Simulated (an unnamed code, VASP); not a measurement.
# SiTe2: VASP beside the unnamed code, part 2 of 2

Wanted: the spread between two codes on one cell, functional and k mesh. The cell is taken from a series of runs on this material, whose earlier steps may have relaxed, scaled, displaced or heated it; both programs get it as it stands.

VASP 6.6.1 and the unnamed code.

So far: The structure; VASP: zone-centre phonons, PBE.

### 3. The unnamed code: zone-centre phonons, PBE

Level of this step: the unnamed code beside VASP: Kohn-Sham DFT, plane waves, PBE (unnamed code).

The unnamed code runs on its PAW soft_1 files.

The same cell, functional, mesh and smearing now go to the unnamed code, which takes its cutoff from its data sets.

Input file input.yaml:

```yaml
crystal:
  lattice:
    - [3.57804124, 0.0, 0.0]
    - [-1.78902062, 3.0676878635, 0.0]
    - [0.0, 0.0, 31.0]
  atoms:
    - { symbol: Si, position: [0.3315030117, 0.6630060234, 0.3225806452] }
    - { symbol: Te, position: [0.6675818275, 0.335163655, 0.3842439927] }
    - { symbol: Te, position: [0.6675818275, 0.335163655, 0.2609172977] }
  periodic: [true, true, false]
kpoints:
  mp_grid: { grid: [15, 15, 1] }
hamiltonian:
  xc: pbe
  pseudopotentials: { kind: paw, paw: { folder: soft_1 } }
scf:
  occupations: { method: methfessel_paxton, width: 0.2 }
output:
  eigenvalues: true
phonons:
  method: dfpt
```

Launch:

```sh
> dft run input.yaml --threads 4 --pin off --max-ram 16384MiB --backend cpu --events-out ev --progress --plain --runs-dir out
```

Numbers of over 12 decimals in the logs are rounded to 6 here.

The program printed:

```text
Warning: crystal.symmetry: narrowed to the stabiliser of the run's FFT grids — unitary ops 4 → 2. A phonons.method: dfpt run fills in the rows of the dynamical matrix that it does not solve by its symmetry operations, which is exact only for operations that map its FFT grids onto themselves: filled in by any other, the frequencies could depend on the order in which like atoms are typed, or, by more than the grids' own error, on where the crystal sits among the grids' points. Excluded: 2 operations. The run can therefore solve more perturbations, solve them on more k-points, or both, and cost more. [rest of the remark cut]
Engine: dft, aarch64-unknown-linux-gnu
Pseudopotentials: kind: paw
Pseudopotential: Si, paw, valence charge 4, recommended cutoff 420 eV (normal), soft_1/Si.paw
Pseudopotential: Te, paw, valence charge 16, recommended cutoff 420 eV (normal), soft_1/Te.paw
Functional definition: PBE
  parameter kappa = 0.804
  parameter beta = 0.066725
  exchange = pbe_x(kappa = kappa, mu = beta*pi^2/3)
  correlation = pbe_c(beta = beta)
Crystal: 3 atoms, lattice volume = 340.266 Å³
Basis set: ecut = 420 eV, 6561 PW (Γ), exchange–correlation on 48×48×432 points (8 copies of the dense FFT grid, shifted against one another)
Bands: 22, of which v1, the nominal top of the filled ones, is band 18 counted from 1 (17 counted from 0)
Symmetry: 4 space group operations
k-points: 64 of 225 (irreducible under 2 space group operations, time reversal used)
Non-local potential: Si, projectors of the file, l = 0: 2, l = 1: 2, l = 2: 1
Non-local potential: Te, projectors of the file, l = 0: 2, l = 1: 2, l = 2: 2, l = 3: 1
PAW form: soft (Blöchl's): semilocal exchange-correlation on the pseudo side does not see the compensation charge
PAW one-centre angular grid: Si, 110 points (default); XC on 64 Gauss nodes
PAW one-centre angular grid: Te, 590 points (default); XC on 64 Gauss nodes
Initial density: superposition of atomic densities (neutral atoms: chi_scale 0, normalization atom)
Initial wavefunctions: pseudopotential atomic-orbital guess
Functional: x = pbe(κ = 0.804, μ = 0.219515), c = pbe(β = 0.066725)
iter 1 solved again at ethr=1.73e-3 eV; its pass at ethr=3.10e-3 eV (dr2=6.23e-1 eV) is discarded
SCF iter   1: F=—  HF=-14595.135439 eV  |F-HF|=—  |Δ(HF+E_count)|=         —  Δρ=8.47e-3  dr2=6.50e-1  ethr=1.73e-3  ⟨swp⟩=1.3  Hψ=13066  notcnv=0
preconditioner: auto → LDOS  [metal: Δε(μ)=0.021 eV  Ē_g=7.990 eV  σ=0.200 eV  W_gap=0.09  n_scr=18 (ndim 8)  ℏωp=8.1 eV  f_vac=0.731  D(μ)=1.55/eV (n_scr^D=8)  β→1.0]
SCF iter   2: F=—  HF=-14595.068823 eV  |F-HF|=—  |Δ(HF+E_count)|=   6.66e-2  S|Δr|=    0.00e0  Δρ=3.54e-3  dr2=2.34e-1  ethr=1.73e-3  ⟨swp⟩=4.4  Hψ=3293  notcnv=0  defer=2
SCF iter   3: F=—  HF=-14595.035404 eV  |F-HF|=—  |Δ(HF+E_count)|=   3.34e-2  S|Δr|=    0.00e0  Δρ=1.24e-3  dr2=1.42e-2  ethr=6.49e-4  ⟨swp⟩=3.5  Hψ=3351  notcnv=0  defer=7
SCF iter   4: F=—  HF=-14595.033058 eV  |F-HF|=—  |Δ(HF+E_count)|=   2.35e-3  S|Δr|=    0.00e0  Δρ=1.93e-4  dr2=1.88e-4  ethr=3.94e-5  ⟨swp⟩=3.7  Hψ=2948  notcnv=0  defer=7
SCF iter   5: F=—  HF=-14595.033135 eV  |F-HF|=—  |Δ(HF+E_count)|=   7.75e-5  S|Δr|=    0.00e0  Δρ=3.48e-5  dr2=2.83e-6  ethr=5.23e-7  ⟨swp⟩=3.7  Hψ=3051  notcnv=0  defer=7
SCF iter   6: F=—  HF=-14595.033185 eV  |F-HF|=—  |Δ(HF+E_count)|=   4.97e-5  S|Δr|=    0.00e0  Δρ=6.47e-6  dr2=1.73e-7  ethr=7.87e-9  ⟨swp⟩=3.4  Hψ=3236  notcnv=0  defer=5
SCF iter   7: F=—  HF=-14595.033185 eV  |F-HF|=—  |Δ(HF+E_count)|=   1.48e-7  S|Δr|=    0.00e0  Δρ=1.21e-6  dr2=4.80e-9  ethr=4.80e-10  ⟨swp⟩=3.1  Hψ=3095  notcnv=0  defer=5
SCF iter   8: F=—  HF=-14595.033185 eV  |F-HF|=—  |Δ(HF+E_count)|=   2.67e-8  S|Δr|=    0.00e0  Δρ=2.84e-7  dr2=2.91e-10  ethr=1.33e-11  ⟨swp⟩=3.7  Hψ=3304  notcnv=0  defer=5
SCF iter   9: F=—  HF=-14595.033185 eV  |F-HF|=—  |Δ(HF+E_count)|=   1.28e-9  S|Δr|=    0.00e0  Δρ=7.01e-8  dr2=1.60e-11  ethr=1.00e-12  ⟨swp⟩=3.0  Hψ=2968  notcnv=0  defer=5
SCF iter  10: F=-14595.033185 eV  HF=-14595.033185 eV  |F-HF|=1.42e-10  |Δ(HF+E_count)|=   1.88e-9  S|Δr|=    0.00e0  Δρ=2.22e-8  dr2=1.47e-12  ethr=1.00e-12  ⟨swp⟩=16.0  Hψ=11916  notcnv=0
SCF 1 converged in 10 iterations: F = -14595.033185 eV  dr2 = 1.47e-12
  greatest PAW one-centre occupation: 0.998 electrons in one spin orbital (limit 2), on the Te atom at site 2 (counted from 0), in its partial waves of l = 2
DFPT response loops at Γ: preconditioner auto → none (partly filled bands, converged f_vac=0.735); β = 0.50; Broyden in place of MSR1
SCF converged after 10 iterations
Stability not checked: this state was not tested for a lower state beside it, because cold or Methfessel-Paxton smearing, or corrected tetrahedra, fill the levels in a way that the test cannot read (fill_not_monotonic; see scf.lower_state_search)
Free energy (F): -14595.033185 eV
Harris-Foulkes:  -14595.033185 eV  (|F-HF|=1.42e-10)
Internal energy: -14595.030483 eV  (E = F + TS)
E sigma→0 (E₀):  -14595.032510 eV
Entropy (-TS):   -0.002702 eV (-0.901 meV/atom)
Fermi energy:    -4.785786 eV
--- Per-component energies (eV) ---
  E_band       = -990.766240
  E_kinetic    = 383.019193
  E_local      = -63040.059832  (includes V_loc(G=0)·N_el)
  E_nonlocal   = 152.442593
  E_hartree    = 31276.804044
  E_xc         = -301.066066
  E_vxc        = -251.008410  (∫ρ·V_xc dr)
  E_paw        = -9850.933032  (= ΣΔE_a)
  E_vpaw       = -788.768106  (= ΣTr[D̂ρ^β])
  E_aug_tail   = 0.000219  (compensation charges beyond the density's cutoff)
  E_ewald      = 26784.762397
  E_smearing   = -0.002702  (= −TS)
  E_closure    = -0.000000  (closes the sum)
  Σ components = -14595.033185   (vs F -14595.033185, Δ=0.00e0)
--- Band table (eV; the first three rows and the last of 64) ---
  k-point 0: bands = [... 14 lower, -4.2618, -4.1209, -3.6170, -3.0994, -2.9981, -1.2074 (-1.2074°), -1.1836, -0.8201]
  k-point 1: bands = [... 14 lower, -4.8967, -4.4346, -3.5314, -3.2933, -3.2179, -1.4121 (-1.4121°), -1.0557, -0.6900]
  k-point 2: bands = [... 14 lower, -6.1183, -4.8370, -4.6538, -3.5220, -3.1675, -1.8708, -0.7603, -0.4620]
  k-point 63: bands = [... 14 lower, -8.8103, -8.2375, -6.6483, -5.8311, -4.7451, -2.6501, -0.7593, -0.5682]
  ° read free of the cell's end (the report's vacuum.weakly_bound_levels)
--- Phonons (Γ-DFPT): 9 representative perturbations + reference, on 64 of 225 k-points (Σ response iterations 33) ---
  ASR residual: 2.033e-5 → 0.000e0 eV/Å²; symmetrization residual: 9.639e-6 eV/Å²
  The last average, over the group as it would stand without the narrowing to the FFT grids, took up to 1.556e-6 eV/Å² of the zone centre's force constants
  ASR residual per site (eV/Å²): 2.03e-5 1.57e-5 1.49e-5
  Γ frequencies (cm⁻¹): 0.00 0.00 0.00 54.25 55.36 108.52 146.67 148.14 162.07
  non-analytic LO–TO correction: not included (Born effective charges unavailable; polar crystals: no LO–TO splitting at Γ)
```

Run time: 1.8 min. Hardware: 4 threads of Arm Neoverse V2, shared host; peak memory 1.8 GiB.

### 4. Comparison

Known differences besides the potentials themselves: the unnamed code cuts the interaction across the vacuum, VASP repeats the sheet without a dipole correction; the data sets hold 36 valence electrons in the unnamed code (on its PAW soft_1 files) and 16 in VASP; the cutoff is 420 eV in the unnamed code and 500 eV in VASP. Total energies have different zeros and are not compared.

The two programs side by side:

| quantity | unnamed code | VASP | difference |
| --- | --- | --- | --- |
| optical mode 1 (cm⁻¹) | 54.2 | 57.1 | -5.01 % |
| optical mode 2 (cm⁻¹) | 55.4 | 58.7 | -5.62 % |
| optical mode 3 (cm⁻¹) | 108.5 | 108.9 | -0.36 % |
| optical mode 4 (cm⁻¹) | 146.7 | 148.0 | -0.90 % |
| optical mode 5 (cm⁻¹) | 148.1 | 149.2 | -0.72 % |
| optical mode 6 (cm⁻¹) | 162.1 | 163.9 | -1.14 % |

Modes are paired by rising frequency, not by their patterns, so a pair may set unlike modes beside each other; they are those without the splitting of longitudinal modes. Where the cell holds vacuum, a pressure given here is an average over it and none of the material.

### 5. Summary of results

| Property | Result |
| --- | --- |
| r.m.s. difference of the optical zone-centre modes, each program's sorted by frequency (zone-centre phonons, PBE) | 2.1 cm⁻¹ |
| difference in optical mode 2 (zone-centre phonons, PBE) | -5.6 % |

**Reading.** The r.m.s. difference of the optical zone-centre modes, each program's sorted by frequency is 2.1 cm⁻¹ (zone-centre phonons, PBE). The data sets hold unlike numbers of valence electrons (36 in the unnamed code and 16 in VASP), so part of the differences may come from the potentials. Among the rows given in per cent, the largest difference of the zone-centre phonons, PBE pair is in optical mode 2, -5.6 %. Such differences can come from data sets, numerical settings and the points named under the comparisons, not from the functional's error against experiment.

[Lines on the potential files, build, host, timing and source positions are cut from VASP's logs without a mark.]

[Logs are printed without paths, hosts, clocks, repeated set-up lines and the standing remarks that a program may print on its own settings, such as how far it seeks lower states.]

[Hosts, paths, dates, database ids (printed as entryN), source tags and the programs' standing remarks are cut or masked in the printed files.]

[VASP runs that did not converge can be left out without a line of their own.]
